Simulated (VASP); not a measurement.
# A VASP study of CsNaBr2 (PBE + TS): structure first, properties next, part 5 of 6

What structure does CsNaBr2 take at this level, and what are its properties? The cell is invented: it takes the structure of a Materials Project entry for NaCl (space group 225 there), with some of its atoms replaced by other elements, volume scaled by an estimate. It may not be a known or stable phase.

VASP 6.6.1, plane waves and PAW; the level of theory is named at each step.

So far, gap on the k-mesh (eV): step 2 (rough relaxation of the start cell) 3.93; step 3 (relaxing cell and atoms (PBE + TS)) 3.90; step 6 (density of states (PBE + TS)) 3.90. The relaxed cell has a = 3.952, c = 23.694 Å (conventional setting).

**8. A semilocal run for the hybrid's start**

This step: PBE; plane waves and PAW (Cs_sv, Br, Na_pv); invented cell (VASP 6.6.1).

A hybrid converges badly from random orbitals, so a cheap semilocal run writes a WAVECAR on the same mesh first.

Input file INCAR:

```
SYSTEM = CsNaBr2
PREC = Accurate
ENCUT = 400
EDIFF = 1E-05
NELM = 100
ISMEAR = -1
SIGMA = 0.05
LREAL = .FALSE.
ALGO = Normal
GGA = PE
NBANDS = 21
LORBIT = 11
LWAVE = .TRUE.
LCHARG = .FALSE.
KPAR = 2
```

Input file POSCAR:

```
CsNaBr2
1.0
    1.9760276236      1.1408600559      7.8978371254
   -1.9760276236      1.1408600559      7.8978371254
    0.0000000000     -2.2817201118      7.8978371254
Cs Br Na
1 2 1
Direct
    0.0000000000      0.0000000000      0.0000000000
    0.7679599388      0.7679599388      0.7679599388
    0.2320400612      0.2320400612      0.2320400612
    0.5000000000      0.5000000000      0.5000000000
```

Input file KPOINTS:

```
Automatic mesh
0
Gamma
4 4 4
0 0 0
```

The projector-augmented-wave data sets are Cs_sv, Br and Na_pv (PBE family, release 64).

Launch:

```
> mpirun -np 2 vasp_std
```

Numbers of over 12 decimals in the logs are rounded to 6 here.

The program printed:

```text
[... set-up lines as in an earlier step ...]
 entering main loop
       N       E                     dE             d eps       ncg     rms          rms(c)
DAV:   1     0.222874871900E+03    0.22287E+03   -0.12283E+04   546   0.113E+03
DAV:   2     0.878383535197E+01   -0.21409E+03   -0.20350E+03   670   0.269E+02
DAV:   3    -0.109887867414E+02   -0.19773E+02   -0.19673E+02   677   0.865E+01
DAV:   4    -0.113786134447E+02   -0.38983E+00   -0.38927E+00   682   0.138E+01
DAV:   5    -0.113851542830E+02   -0.65408E-02   -0.65402E-02   635   0.172E+00    0.301E+00
DAV:   6    -0.110490132682E+02    0.33614E+00   -0.51216E-01   662   0.359E+00    0.180E+00
DAV:   7    -0.109965473108E+02    0.52466E-01   -0.35788E-01   718   0.285E+00    0.941E-01
DAV:   8    -0.110028079495E+02   -0.62606E-02   -0.32301E-02   646   0.109E+00    0.160E-01
DAV:   9    -0.110026171463E+02    0.19080E-03   -0.18503E-03   715   0.251E-01    0.898E-02
DAV:  10    -0.110029755415E+02   -0.35840E-03   -0.62140E-04   621   0.162E-01    0.191E-02
DAV:  11    -0.110029929169E+02   -0.17375E-04   -0.49615E-05   627   0.479E-02    0.749E-03
DAV:  12    -0.110029955389E+02   -0.26220E-05   -0.42213E-06   537   0.148E-02
   1 F= -.11002996E+02 E0= -.11002996E+02  d E =-.294277E-10
 writing wavefunctions
```

Run time: 23 s. Hardware: 2 MPI ranks of Intel Xeon 6975P-C (Granite Rapids), shared host; peak memory 0.75 GiB.

Parts of OUTCAR (step 8):

```text
   NELECT =      30.0000    total number of electrons

 E-fermi :   2.2000

 k-point     1 :       0.0000    0.0000    0.0000
  band No.  band energies     occupation
    ...
     11       0.6932      2.00000
     12       0.6932      2.00000
     13       0.9574      2.00000
     14       1.0840      2.00000
     15       1.0840      2.00000
     16       5.1687      0.00000
     17       6.7588      0.00000
     18       7.8001      0.00000
     19       7.8001      0.00000
     20       7.8635      0.00000
    ...

  Total        6.5832991      6.5832988      6.0437435      0.0000000      0.0000000      0.0000000
  in kB       98.7345966     98.7345924     90.6424837      0.0000000      0.0000000      0.0000000
  external PRESSURE =      96.0372242 kB  Pullay stress =       0.0000000 kB

 POSITION                                       TOTAL-FORCE (eV/Angst)
 -----------------------------------------------------------------------------------
      0.00000      0.00000      0.00000         0.000000     -0.000000      0.000000
      0.00000      0.00000     18.19567         0.000000      0.000000     -0.076493
      0.00000      0.00000      5.49784         0.000000      0.000000      0.076493
      0.00000      0.00000     11.84676        -0.000000     -0.000000      0.000000
 -----------------------------------------------------------------------------------
    total drift:                                0.000000     -0.000000      0.000000

  FREE ENERGIE OF THE ION-ELECTRON SYSTEM (eV)
  ---------------------------------------------------
  free  energy   TOTEN  =       -11.0029955389 eV

  energy  without entropy=      -11.0029955389  energy(sigma->0) =      -11.00299554

[... 7 parts as in an earlier step ...]

[... 10 further parts left out ...]
```

At this level the cell is under a pressure of 9.6 GPa, so at these settings it is away from equilibrium.

This step gave:

- SCF cycles: 12
- bands: 21
- irreducible k-points: 13
- free energy (TOTEN): -11.00 eV
- Fermi energy: 2.2 eV
- pressure: 9.604 GPa
- gap on the k-mesh: 3.902 eV
- least direct gap on the k-mesh: 4.085 eV

Force by atom:

```tsv
atom	x (eV/Å)	y (eV/Å)	z (eV/Å)	size
Cs1	0.0000	0.0000	0.0000	0.0000
Br2	0.0000	0.0000	-0.0765	0.0765
Br3	0.0000	0.0000	0.0765	0.0765
Na4	0.0000	0.0000	0.0000	0.0000
```

**9. Band structure (HSE06)**

This step: HSE06; plane waves and PAW (Cs_sv, Br, Na_pv); invented cell (VASP 6.6.1).

HSE06 mixes in a quarter of exact exchange at short range, at far higher cost; in semiconductors this cures much of the gap error, while metals seldom gain.

Input file INCAR:

```
SYSTEM = CsNaBr2
PREC = Accurate
ENCUT = 400
EDIFF = 1E-06
NELM = 100
ISMEAR = -1
SIGMA = 0.05
LREAL = .FALSE.
ALGO = Normal
LHFCALC = .TRUE.
AEXX = 0.25
GGA = PE
HFSCREEN = 0.2
LASPH = .TRUE.
NBANDS = 21
PRECFOCK = Fast
LORBIT = 11
LWAVE = .FALSE.
LCHARG = .FALSE.
KPAR = 2
```

POSCAR is that of step 8.

KPOINTS is that of step 8.

Input file KPOINTS_OPT:

```
Line mode
6
Line-mode
Reciprocal
  0.00000000   0.00000000   0.00000000 GAMMA
  0.50000000   0.00000000   0.00000000 L

  0.50000000   0.00000000   0.00000000 L
  0.50000000   0.18057763  -0.18057763 B1

  0.81942237   0.50000000   0.18057763 B
  0.50000000   0.50000000   0.50000000 Z

  0.50000000   0.50000000   0.50000000 Z
  0.00000000   0.00000000   0.00000000 GAMMA

  0.00000000   0.00000000   0.00000000 GAMMA
  0.34028881   0.00000000  -0.34028881 X

  0.65971119   0.34028881   0.00000000 Q
  0.50000000   0.50000000   0.00000000 F

  0.50000000   0.50000000   0.00000000 F
  0.65971119   0.65971119   0.18057763 P1

  0.65971119   0.65971119   0.18057763 P1
  0.50000000   0.50000000   0.50000000 Z

  0.50000000   0.00000000   0.00000000 L
  0.81942237   0.34028881   0.34028881 P
```

The run starts from files that an earlier step left in the folder.

Launch:

```
> mpirun -np 2 vasp_std
```

The program printed:

```text
[banner, memory and clock lines left out]
running    2 mpi-ranks, on    1 nodes
[...]
LDA part: xc-table for (Slater+PW92), standard interpolation
 found WAVECAR, reading the header
 POSCAR, INCAR and KPOINTS ok, starting setup
[...]
reading WAVECAR
 the WAVECAR file was read successfully
 initial charge from wavefunction
 entering main loop
       N       E                     dE             d eps       ncg     rms          rms(c)
DAV:   1    -0.130839677082E+02   -0.13084E+02   -0.57877E-01   546   0.532E+00    0.118E+00
DAV:   2    -0.130881797805E+02   -0.42121E-02   -0.26285E-02   619   0.157E+00    0.745E-01
DAV:   3    -0.130871715913E+02    0.10082E-02   -0.17446E-03   676   0.401E-01    0.442E-01
DAV:   4    -0.130868683801E+02    0.30321E-03   -0.54198E-04   659   0.166E-01    0.264E-01
DAV:   5    -0.130867939731E+02    0.74407E-04   -0.10915E-04   621   0.685E-02    0.157E-01
DAV:   6    -0.130867719171E+02    0.22056E-04   -0.21508E-05   634   0.317E-02    0.934E-02
DAV:   7    -0.130867654573E+02    0.64598E-05   -0.59950E-06   644   0.173E-02    0.553E-02
DAV:   8    -0.130867641837E+02    0.12736E-05   -0.21916E-06   583   0.105E-02    0.329E-02
DAV:   9    -0.130867643501E+02   -0.16637E-06   -0.99054E-07   522   0.722E-03
   1 F= -.13086764E+02 E0= -.13086764E+02  d E =-.103548E-10
 Start KPOINTS_OPT (optional k-point list driver)
k-point batch [1-13\54]
|                     _     ____    _    _    _____     _                     |
|                    | |   |  _ \  | |  | |  / ____|   | |                    |
|                    | |   | |_) | | |  | | | |  __    | |                    |
|                    |_|   |  _ <  | |  | | | | |_ |   |_|                    |
|                     _    | |_) | | |__| | | |__| |    _                     |
|                    (_)   |____/   \____/   \_____|   (_)                    |
|                                                                             |
|                                                                             |
|     internal error in CHECK_GEN_LAYOUT: G-vectors changed at ik:26 old:     |
|     1938 new: 1935                                                          |
|                                                                             |
|     If you are not a developer, you should not encounter this problem.      |
|     Please submit a bug report.                                             |
|                                                                             |

|                     _     ____    _    _    _____     _                     |
|                    | |   |  _ \  | |  | |  / ____|   | |                    |
|                    | |   | |_) | | |  | | | |  __    | |                    |
|                    |_|   |  _ <  | |  | | | | |_ |   |_|                    |
|                     _    | |_) | | |__| | | |__| |    _                     |
|                    (_)   |____/   \____/   \_____|   (_)                    |
|                                                                             |
|                                                                             |
|     internal error in CHECK_GEN_LAYOUT: G-vectors changed at ik:26 old:     |
|     1938 new: 1935                                                          |
|                                                                             |
|     If you are not a developer, you should not encounter this problem.      |
|     Please submit a bug report.                                             |
|                                                                             |

1
1
```

The job ended after 12 min (2 MPI ranks).

The run ended with an error.

VASP's message: “internal error in CHECK_GEN_LAYOUT: G-vectors changed at ik:26 old: 1938 new: 1935”. No number of this run is used.

**10. Core-level energies (PBE + TS)**

This step: PBE with TS; plane waves and PAW (Cs_sv, Br, Na_pv); invented cell (VASP 6.6.1).

Core levels shift with the potential at each site, so they tell like atoms on unlike sites apart.

Input file INCAR:

```
SYSTEM = CsNaBr2
PREC = Accurate
ENCUT = 400
EDIFF = 1E-06
NELM = 100
ISMEAR = -1
SIGMA = 0.05
LREAL = .FALSE.
ALGO = Normal
GGA = PE
IVDW = 20
NBANDS = 21
LORBIT = 11
LWAVE = .FALSE.
LCHARG = .FALSE.
KPAR = 2
ICORELEVEL = 1
```

POSCAR is that of step 9.

Input file KPOINTS:

```
Automatic mesh
0
Gamma
8 8 8
0 0 0
```

Launch:

```
> mpirun -np 2 vasp_std
```

The program printed:

```text
[... set-up lines as in an earlier step ...]
 entering main loop
       N       E                     dE             d eps       ncg     rms          rms(c)
DAV:   1     0.220788515145E+03    0.22079E+03   -0.12159E+04  2730   0.113E+03
DAV:   2     0.689820829544E+01   -0.21389E+03   -0.20318E+03  3512   0.267E+02
DAV:   3    -0.110445094711E+02   -0.17943E+02   -0.17865E+02  3308   0.847E+01
DAV:   4    -0.113827309691E+02   -0.33822E+00   -0.33767E+00  3401   0.134E+01
DAV:   5    -0.113887417885E+02   -0.60108E-02   -0.60099E-02  3364   0.168E+00    0.301E+00
DAV:   6    -0.110535690058E+02    0.33517E+00   -0.51256E-01  3320   0.359E+00    0.180E+00
DAV:   7    -0.110015416322E+02    0.52027E-01   -0.36102E-01  3580   0.285E+00    0.937E-01
DAV:   8    -0.110078274427E+02   -0.62858E-02   -0.33479E-02  3190   0.109E+00    0.161E-01
DAV:   9    -0.110076059596E+02    0.22148E-03   -0.20422E-03  3711   0.267E-01    0.906E-02
DAV:  10    -0.110079471469E+02   -0.34119E-03   -0.58104E-04  3070   0.156E-01    0.182E-02
DAV:  11    -0.110079682964E+02   -0.21149E-04   -0.45303E-05  3353   0.451E-02    0.778E-03
DAV:  12    -0.110079709855E+02   -0.26891E-05   -0.45822E-06  3110   0.151E-02    0.233E-03
DAV:  13    -0.110079713002E+02   -0.31470E-06   -0.95620E-07  2953   0.557E-03
 augmentation electrons   30.119690
 total        electrons   30.119690
 augmentation electrons   270.874853492701
 total        electrons   270.874853492701
 augmentation electrons -0.262768
 soft         electrons   30.382457
 total        electrons   30.119689
 translations:           2           2           2
   1 F= -.16242824E+02 E0= -.16242824E+02  d E =-.565954E-10
```

Run time: 89 s. Hardware: 2 MPI ranks; peak memory 0.88 GiB.

OUTCAR, selected parts (step 10):

```text
   NELECT =      30.0000    total number of electrons

 the core state eigenenergies are
   1-  1s -35782.1471  2s  -5605.5613  2p  -5026.9522  3s  -1159.0165  3p   -972.9170
       3d   -700.0118  4s   -212.2250  4p   -152.7543  4d    -66.2478
   2-  1s -13306.7663  2s  -1723.3705  2p  -1518.7524  3s   -228.7433  3p   -164.1635
       3d    -57.4306
   3-  1s -13306.7663  2s  -1723.3705  2p  -1518.7524  3s   -228.7433  3p   -164.1635
       3d    -57.4306
   4-  1s  -1024.9029  2s    -48.2068

 E-fermi :   2.1288

 k-point     3 :       0.2500   -0.0000    0.0000
  band No.  band energies     occupation
    ...
     11      -0.1076      2.00000
     12       0.0300      2.00000
     13       0.4417      2.00000
     14       0.5669      2.00000
     15       0.9087      2.00000
     16       5.8858      0.00000
     17       7.3126      0.00000
     18       8.1462      0.00000
     19       8.9757      0.00000
     20       9.2623      0.00000
    ...

  Hirshfeld charges:
            ion         q(e)
   ------------------------------
      1     Cs       0.22802224
      2     Br      -0.18524552
      3     Br      -0.18524552
      4     Na       0.14246881

  Edisp (eV):   -5.23485

  Total      -0.01893    -0.01893    -0.01448     0.00000    -0.00000     0.00000
  in kB      -0.28385    -0.28385    -0.21718     0.00000    -0.00000     0.00000
  external pressure =       -0.26 kB  Pullay stress =        0.00 kB

 POSITION                                       TOTAL-FORCE (eV/Angst)
 -----------------------------------------------------------------------------------
      0.00000      0.00000      0.00000         0.000000     -0.000000      0.000000
      0.00000      0.00000     18.19567         0.000000     -0.000000     -0.000975
      0.00000      0.00000      5.49784         0.000000      0.000000      0.000975
      0.00000      0.00000     11.84676         0.000000     -0.000000      0.000000
 -----------------------------------------------------------------------------------
    total drift:                                0.000000     -0.000000      0.000000

  FREE ENERGIE OF THE ION-ELECTRON SYSTEM (eV)
  ---------------------------------------------------
  free  energy   TOTEN  =       -16.2428244953 eV

  energy  without entropy=      -16.2428244952  energy(sigma->0) =      -16.24282450

[... 14 parts as in an earlier step ...]

[... 3 further parts left out ...]
```

These are scalar-relativistic Kohn-Sham levels of the ground state, with no core hole, so they are not binding energies.

Numbers from this step:

* SCF cycles: 13
* irreducible k-points: 65
* free energy (TOTEN): -16.24 eV
* Fermi energy: 2.129 eV
* pressure: -0.02616 GPa
* gap on the k-mesh: 3.904 eV
* least direct gap on the k-mesh: 4.087 eV

Kohn-Sham core levels. Core levels, by row:

```tsv
atom	shell	level below the valence-band top (eV)
Cs1	1s	35783
Cs1	2s	5607
Cs1	2p	5028
Cs1	3s	1160
Cs1	3p	974
Cs1	3d	701.1
Cs1	4s	213.3
Cs1	4p	153.8
Cs1	4d	67.33
Br2	1s	13308
Br2	2s	1724
Br2	2p	1520
Br2	3s	229.8
Br2	3p	165.2
Br2	3d	58.51
Br3	1s	13308
Br3	2s	1724
Br3	2p	1520
Br3	3s	229.8
Br3	3p	165.2
Br3	3d	58.51
Na4	1s	1026
Na4	2s	49.29
```

Atoms of one element give levels within 0.1 eV of each other.

(Part 5 of 6 ends here.)

[Lines on the potential files, build, host, timing and source positions are cut from VASP's logs without a mark.]

[Logs are printed without paths, hosts, clocks, repeated set-up lines and the standing remarks that a program may print on its own settings, such as how far it seeks lower states.]

[Hosts, paths, dates, database ids (printed as entryN), source tags and the programs' standing remarks are cut or masked in the printed files.]

[A measured line is paired with the nearest computed mode of its activity, which favours agreement.]

[In band tables of VASP the shares of atoms and orbitals are scaled to a sum of 1 inside the atoms' spheres.]
